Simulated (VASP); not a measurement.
Consider the following.

```
MoS2
1.0
    1.59215     0.91923     6.48210
   -1.59215     0.91923     6.48210
    0.00000    -1.83846     6.48210
Mo S
1 2
Direct
  0.96010   0.02272   0.99786
  0.43629   0.43559   0.38079
  0.26963   0.20772   0.28737
```

Computed with PBE GGA, VASP's PBE PAW potentials (set 64) (plane waves; VASP 6.6.1). Numerical set-up: 300 eV cut-off, 7×7×7 Γ-centred mesh, Fermi-Dirac smearing of 0.050 eV, potentials Mo_sv S.

At this cut-off the stress carries a Pulay error, which pulls relaxed volumes low.

Q: Estimate the energy per atom (σ→0), pressure, largest force.

A: 
* **energy per atom (σ→0)**: -7.013 eV/atom
* **pressure**: 2.98 GPa
* **largest force**: 6.022 eV/Å

The absolute energy has meaning only against runs of the same code, potentials and settings.

The structure comes from a computed database's MoS2 entry; how it stands against other phases isn't given here. The cell was not relaxed at this level.
